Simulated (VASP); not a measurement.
Method: revPBE GGA, VASP's PBE PAW potentials (set 64) (plane waves; VASP).

A VASP calculation is set up with these files.

INCAR:
```
ALGO = Normal
EDIFF = 1E-7
ENCUT = 520
GGA = RE
ICHARG = 11
ISMEAR = 0
LASPH = .TRUE.
LCHARG = .FALSE.
LMAXMIX = 4
LORBIT = 11
LREAL = .FALSE.
LWAVE = .FALSE.
NELM = 100
PREC = Accurate
SIGMA = 0.05
SYSTEM = Y
```

### POSCAR
```
Y
1
    1.8440132910    -3.1939249948    -0.0000000000
    1.8440132910     3.1939249948    -0.0000000000
    0.0000000000     0.0000000000     5.7013235190
Y
2
Direct
  0.3333330000   0.6666670000   0.2500000000
  0.6666670000   0.3333330000   0.7500000000
```

KPOINTS:
```
k-points along high-symmetry lines
10
Line-mode
Reciprocal
  0.000000   0.000000   0.000000 ! GAMMA
 -0.000000   0.500000   0.000000 ! M

 -0.000000   0.500000   0.000000 ! M
 -0.333333   0.666667   0.000000 ! K

 -0.333333   0.666667   0.000000 ! K
  0.000000   0.000000   0.000000 ! GAMMA

  0.000000   0.000000   0.000000 ! GAMMA
  0.000000   0.000000   0.500000 ! A

  0.000000   0.000000   0.500000 ! A
 -0.000000   0.500000   0.500000 ! L

 -0.000000   0.500000   0.500000 ! L
 -0.333333   0.666667   0.500000 ! H

 -0.333333   0.666667   0.500000 ! H
  0.000000   0.000000   0.500000 ! A

 -0.000000   0.500000   0.500000 ! L
 -0.000000   0.500000   0.000000 ! M

 -0.333333   0.666667   0.500000 ! H
 -0.333333   0.666667   0.000000 ! K
```

POTCAR, in this order: Y_sv (PBE.64 set). Program: vasp_std. Read from the step before: CHGCAR.

What VASP printed:

File OUTCAR:
```
 ion  position               nearest neighbor table
   1  0.333  0.667  0.250-   2 3.56   2 3.56   2 3.56   2 3.56   2 3.56   2 3.56
   2  0.667  0.333  0.750-   1 3.56   1 3.56   1 3.56   1 3.56   1 3.56   1 3.56
  LATTYP: Found a hexagonal cell.
 ALAT       =     3.6880268288
 C/A-ratio  =     1.5459007713
 Subroutine PRICEL returns:
 Original cell was already a primitive cell.
 Subroutine GETGRP returns: Found 24 space group operations
The static configuration has the point symmetry D_3d.
 The point group associated with its full space group is D_6h.
The dynamic configuration has the point symmetry D_3d.
 Subroutine INISYM returns: Found 24 space group operations
   k-points           NKPTS =     90   k-points in BZ     NKDIM =     90   number of bands    NBANDS=     15
   number of dos      NEDOS =    301   number of ions     NIONS =      2
   total plane-waves  NPLWV =  32928
   dimension x,y,z NGX =    28 NGY =   28 NGZ =   42
   dimension x,y,z NGXF=    56 NGYF=   56 NGZF=   84
   ions per type =               2
   PREC   = accura    normal or accurate (medium, high low for compatibility)
   ISTART =      0    job   : 0-new  1-cont  2-samecut
   ICHARG =     11    charge: 1-file 2-atom 10-const
   ISPIN  =      1    spin polarized calculation?
   LNONCOLLINEAR =      F non collinear calculations
   LSORBIT =      F    spin-orbit coupling
...
```

File OSZICAR:
```
       N       E                     dE             d eps       ncg     rms          rms(c)
DAV:   1     0.918135004329E+02    0.91814E+02   -0.11771E+04  2700   0.139E+03
DAV:   2    -0.463871231455E+01   -0.96452E+02   -0.95337E+02  3381   0.290E+02
DAV:   3    -0.124116780994E+02   -0.77730E+01   -0.76172E+01  5148   0.492E+01
DAV:   4    -0.125787683645E+02   -0.16709E+00   -0.16697E+00  3094   0.834E+00
DAV:   5    -0.125848086714E+02   -0.60403E-02   -0.60400E-02  4134   0.108E+00
DAV:   6    -0.125848539691E+02   -0.45298E-04   -0.45298E-04  3283   0.107E-01
DAV:   7    -0.125848554729E+02   -0.15038E-05   -0.15038E-05  4304   0.158E-02
DAV:   8    -0.125848554946E+02   -0.21719E-07   -0.21529E-07  2894   0.187E-03
   1 F= -.12584855E+02 E0= -.12582078E+02  d E =-.555472E-02
```

OUTCAR:
```
 val. band max:        3.0334824456   @ k =   0.0000   0.3333   0.0000

 cond. band min:       3.0577890659   @ k =   0.0000   0.5000   0.5000



 k-point     1 :       0.0000    0.0000    0.0000
  band No.  band energies     occupation
      1     -39.8147      2.00000
      2     -39.7447      2.00000
      3     -20.0672      2.00000
      4     -19.6320      2.00000
      5     -19.6320      2.00000
      6     -19.5429      2.00000
      7     -19.5429      2.00000
      8     -19.5014      2.00000
      9      -1.6788      2.00000
     10       1.1733      2.00000
     11       3.8590      0.00000
     12       4.6856      0.00000
     13       4.6856      0.00000
     14       5.0989      0.00000
     15       5.3011      0.00000

 k-point     2 :       0.0000    0.0556    0.0000
  band No.  band energies     occupation
      1     -39.8133      2.00000
      2     -39.7443      2.00000
      3     -20.0621      2.00000
      4     -19.6417      2.00000
      5     -19.6354      2.00000
      6     -19.5533      2.00000
      7     -19.5441      2.00000
      8     -19.5040      2.00000
      9      -1.6153      2.00000
     10       1.2324      2.00000
     11       3.7918      0.00000
     12       4.5066      0.00000
     13       4.7442      0.00000
     14       5.2156      0.00000
     15       5.2496      0.00000

 k-point     3 :       0.0000    0.1111    0.0000
  band No.  band energies     occupation
      1     -39.8094      2.00000
      2     -39.7432      2.00000
      3     -20.0471      2.00000
      4     -19.6698      2.00000
      5     -19.6453      2.00000
      6     -19.5829      2.00000
      7     -19.5476      2.00000
      8     -19.5117      2.00000
      9      -1.4282      2.00000
     10       1.4018      2.00000
     11       3.6073      0.00000
     12       4.1732      0.00000
     13       4.9185      0.00000
     14       5.0384      0.00000
     15       5.3613      0.00000

...
```

The k-points of this step lie only along high-symmetry lines and don't sample the whole Brillouin zone, so its total energy and stress have no physical meaning. The density is held fixed at the one read from CHGCAR.

The crystal is Y in the hcp structure. It was relaxed first. It is a metal: the printed "val. band max" and "cond. band min" are only the sampled levels nearest the Fermi level on either side, and their small difference is no band gap.
